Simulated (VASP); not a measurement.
Calculation: PBE GGA, VASP's PBE PAW potentials (set 64) (plane waves; VASP).

VASP input:

**KPOINTS**
```
Regular mesh
0
gamma
  10 10 10
0 0 0
```

POSCAR:
```
Ag2O
1.0
  4.8500210000   0.0000000000   0.0000000000
  0.0000000000   4.8500210000   0.0000000000
  0.0000000000   0.0000000000   4.8500210000
Ag O
4 2
Cart
  1.2125052500   1.2125052500   3.6375157500
  1.2125052500   3.6375157500   1.2125052500
  3.6375157500   3.6375157500   3.6375157500
  3.6375157500   1.2125052500   1.2125052500
  0.0000000000   0.0000000000   0.0000000000
  2.4250105000   2.4250105000   2.4250105000
```

**INCAR**
```
# general
SYSTEM =Ag2O
PREC   =Accurate
ENCUT  =560
LREAL  =F
LASPH  =T

# electronic loop
EDIFF  =1E-09
NELM   =100
ALGO   =Normal
LMAXMIX=4

# smearing
ISMEAR =0
SIGMA  =0.136

# functional
GGA    =PE

# ions
IBRION =2
NSW    =50
ISIF   =3
EDIFFG =-0.005

# output
LWAVE  =F
LCHARG =F
```

POTCAR, in this order: Ag O (PBE.64 set). Program: vasp_std.

The resulting files:

**OSZICAR**
```
       N       E                     dE             d eps       ncg     rms          rms(c)
DAV:   1     0.398746182423E+03    0.39875E+03   -0.29864E+04  3696   0.172E+03
DAV:   2    -0.653896824275E+00   -0.39940E+03   -0.38753E+03  4049   0.369E+02
DAV:   3    -0.251647826816E+02   -0.24511E+02   -0.24198E+02  4271   0.874E+01
DAV:   4    -0.255327791391E+02   -0.36800E+00   -0.36723E+00  3919   0.115E+01
DAV:   5    -0.255368522511E+02   -0.40731E-02   -0.40691E-02  4248   0.117E+00    0.188E+01
DAV:   6    -0.218551154435E+02    0.36817E+01   -0.26131E+01  4603   0.361E+01    0.113E+01
DAV:   7    -0.214717920592E+02    0.38332E+00   -0.26360E+00  4259   0.130E+01    0.794E+00
DAV:   8    -0.215534719903E+02   -0.81680E-01   -0.14355E+00  3832   0.662E+00    0.368E+00
DAV:   9    -0.214490401863E+02    0.10443E+00   -0.34333E-01  4151   0.360E+00    0.620E-01
DAV:  10    -0.214491149150E+02   -0.74729E-04   -0.23137E-02  3803   0.910E-01    0.258E-01
DAV:  11    -0.214489965797E+02    0.11834E-03   -0.66822E-04  4372   0.152E-01    0.144E-01
DAV:  12    -0.214489799646E+02    0.16615E-04   -0.21096E-04  3801   0.911E-02    0.173E-02
DAV:  13    -0.214489774224E+02    0.25422E-05   -0.31154E-05  5518   0.401E-02    0.122E-02
DAV:  14    -0.214489771337E+02    0.28868E-06   -0.32445E-06  3829   0.115E-02    0.514E-03
DAV:  15    -0.214489770639E+02    0.69826E-07   -0.18495E-06  4282   0.715E-03    0.194E-03
DAV:  16    -0.214489770449E+02    0.18968E-07   -0.35724E-07  4663   0.384E-03    0.126E-03
DAV:  17    -0.214489770632E+02   -0.18260E-07   -0.60671E-08  4482   0.175E-03    0.253E-04
DAV:  18    -0.214489770675E+02   -0.43165E-08   -0.63963E-09  3460   0.436E-04    0.749E-05
DAV:  19    -0.214489770731E+02   -0.55916E-08   -0.93359E-11  2004   0.595E-05    0.224E-05
DAV:  20    -0.214489770745E+02   -0.13943E-08   -0.53920E-11  1940   0.396E-05    0.858E-06
DAV:  21    -0.214489770745E+02   -0.32742E-10   -0.86409E-12  1956   0.137E-05
   1 F= -.21448977E+02 E0= -.21447485E+02  d E =-.214490E+02
       N       E                     dE             d eps       ncg     rms          rms(c)
DAV:   1    -0.221150254226E+02   -0.66605E+00   -0.10716E+01  4005   0.253E+01    0.560E+00
DAV:   2    -0.214784647115E+02    0.63656E+00   -0.29729E+00  4269   0.115E+01    0.200E+00
DAV:   3    -0.214676895161E+02    0.10775E-01   -0.40318E-02  4506   0.165E+00    0.129E+00
DAV:   4    -0.214646266256E+02    0.30629E-02   -0.70943E-03  3864   0.612E-01    0.530E-01
DAV:   5    -0.214639048408E+02    0.72178E-03   -0.11357E-03  4117   0.317E-01    0.352E-02
DAV:   6    -0.214639178141E+02   -0.12973E-04   -0.37009E-04  4168   0.109E-01    0.301E-02
DAV:   7    -0.214639183382E+02   -0.52404E-06   -0.39876E-05  4164   0.364E-02    0.659E-03
DAV:   8    -0.214639189237E+02   -0.58553E-06   -0.38409E-06  4257   0.134E-02    0.147E-03
DAV:   9    -0.214639189037E+02    0.19977E-07   -0.14790E-07  3897   0.268E-03    0.469E-04
DAV:  10    -0.214639189542E+02   -0.50442E-07   -0.29585E-08  3969   0.977E-04    0.310E-04
DAV:  11    -0.214639189453E+02    0.88812E-08   -0.97593E-09  3538   0.568E-04    0.670E-05
DAV:  12    -0.214639189442E+02    0.11023E-08   -0.52406E-10  1924   0.168E-04    0.339E-05
DAV:  13    -0.214639189447E+02   -0.50022E-09   -0.17539E-10  1890   0.652E-05
   2 F= -.21463919E+02 E0= -.21462673E+02  d E =-.149419E-01
       N       E                     dE             d eps       ncg     rms          rms(c)
DAV:   1    -0.214724869361E+02   -0.85680E-02   -0.13807E-01  3995   0.289E+00    0.650E-01
DAV:   2    -0.214644436946E+02    0.80432E-02   -0.36630E-02  4272   0.126E+00    0.248E-01
DAV:   3    -0.214642574876E+02    0.18621E-03   -0.65308E-04  4845   0.224E-01    0.165E-01
DAV:   4    -0.214642058940E+02    0.51594E-04   -0.11815E-04  3883   0.792E-02    0.812E-02
DAV:   5    -0.214641797060E+02    0.26188E-04   -0.21966E-05  3905   0.415E-02    0.637E-03
DAV:   6    -0.214641800915E+02   -0.38551E-06   -0.84011E-06  4195   0.165E-02    0.440E-03
DAV:   7    -0.214641798139E+02    0.27760E-06   -0.59682E-07  4063   0.442E-03    0.930E-04
DAV:   8    -0.214641797639E+02    0.50036E-07   -0.44672E-08  3816   0.136E-03    0.270E-04
DAV:   9    -0.214641797531E+02    0.10763E-07   -0.26374E-09  3280   0.301E-04    0.972E-05
DAV:  10    -0.214641797479E+02    0.52596E-08   -0.37608E-10  1907   0.119E-04    0.509E-05
DAV:  11    -0.214641797516E+02   -0.37380E-08   -0.52476E-11  1881   0.442E-05    0.813E-06
DAV:  12    -0.214641797511E+02    0.55388E-09   -0.87226E-12  1872   0.200E-05
   3 F= -.21464180E+02 E0= -.21462906E+02  d E =-.152027E-01
```

File OUTCAR:
```
------------------------ aborting loop because EDIFF is reached ----------------------------------------
  FORCE on cell =-STRESS in cart. coord.  units (eV):
  Direction    XX          YY          ZZ          XY          YZ          ZX
  --------------------------------------------------------------------------------------
  Total        0.0011037      0.0011037      0.0011037     -0.0000000      0.0000000     -0.0000000
  in kB        0.0158979      0.0158979      0.0158979     -0.0000000      0.0000000     -0.0000000
  external PRESSURE =       0.0158979 kB  Pullay stress =       0.0000000 kB
  volume of cell :      111.23
      direct lattice vectors                 reciprocal lattice vectors
     4.809168685 -0.000000000  0.000000000     0.207936146 -0.000000000  0.000000000
     0.000000000  4.809168685  0.000000000     0.000000000  0.207936146 -0.000000000
    -0.000000000  0.000000000  4.809168685    -0.000000000  0.000000000  0.207936146
  FREE ENERGIE OF THE ION-ELECTRON SYSTEM (eV)
  ---------------------------------------------------
  free  energy   TOTEN  =       -21.4641797511 eV

  energy  without entropy=      -21.4616313675  energy(sigma->0) =      -21.46290556

 reached required accuracy - stopping structural energy minimisation
```
(Selected blocks of OUTCAR.)

**CONTCAR**
```
Ag2O
   1.00000000000000
     4.8091686854376823   -0.0000000000000000    0.0000000000000000
     0.0000000000000000    4.8091686854376823    0.0000000000000000
    -0.0000000000000000    0.0000000000000000    4.8091686854376823
  Ag              O
     4     2
Direct
     0.2500000000000000    0.2500000000000000    0.7500000000000000
     0.2500000000000000    0.7500000000000000    0.2500000000000000
     0.7500000000000000    0.7500000000000000    0.7500000000000000
     0.7500000000000000    0.2500000000000000    0.2500000000000000
     0.0000000000000000    0.0000000000000000    0.0000000000000000
     0.5000000000000000    0.5000000000000000    0.5000000000000000
```

### OUTCAR
```
 val. band max:        4.0077106074   @ k =   0.0000   0.0000   0.0000

 cond. band min:       4.0891175405   @ k =   0.1000   0.0000   0.0000


 Fermi energy:         4.0797826112

 k-point     1 :       0.0000    0.0000    0.0000
  band No.  band energies     occupation
      1     -14.4072      2.00000
      2     -13.8223      2.00000
      3      -2.3505      2.00000
      4      -2.3505      2.00000
      5      -2.3505      2.00000
      6      -0.2608      2.00000
      7       0.0142      2.00000
      8       0.0142      2.00000
      9       0.2093      2.00000
     10       0.2093      2.00000
     11       0.2093      2.00000
     12       0.6447      2.00000
     13       0.6447      2.00000
     14       0.6447      2.00000
     15       1.0191      2.00000
     16       1.0191      2.00000
     17       1.1713      2.00000
     18       1.1713      2.00000
     19       1.1713      2.00000
     20       1.3560      2.00000
     21       1.3560      2.00000
     22       1.3560      2.00000
     23       1.4961      2.00000
     24       1.4961      2.00000
     25       1.4961      2.00000
     26       3.9626      1.77688
     27       4.0077      1.54641
     28       4.0077      1.54641
     29       4.0077      1.54641
     30       6.2398      0.00000
     31       6.2398      0.00000
     32      11.0386      0.00000
     33      11.0386      0.00000

 k-point     2 :       0.1000    0.0000    0.0000
  band No.  band energies     occupation
      1     -14.3935      2.00000
      2     -13.8373      2.00000
      3      -2.3188      2.00000
      4      -2.3188      2.00000
      5      -2.3068      2.00000
      6      -0.2176      2.00000
      7      -0.0429      2.00000
      8       0.0380      2.00000
      9       0.0681      2.00000
     10       0.0681      2.00000
     11       0.2214      2.00000
     12       0.5646      2.00000
     13       0.6293      2.00000
     14       0.6293      2.00000
     15       1.0273      2.00000
...
```

Energy and stress use the plane-wave basis of the starting cell.

The structure comes from a computed database's Ag2O entry; how it stands against other phases isn't given here. This run relaxes it. Symmetry was kept, so distortions that lower it aren't found. The run is one of a series of settings (EDIFF = 1E-09, EDIFFG = -0.005, ENCUT = 560, IBRION = 2, ISIF = 3, NSW = 50, KPOINTS 10×10×10 Γ-centred mesh against the base run), some of them coarse on purpose.
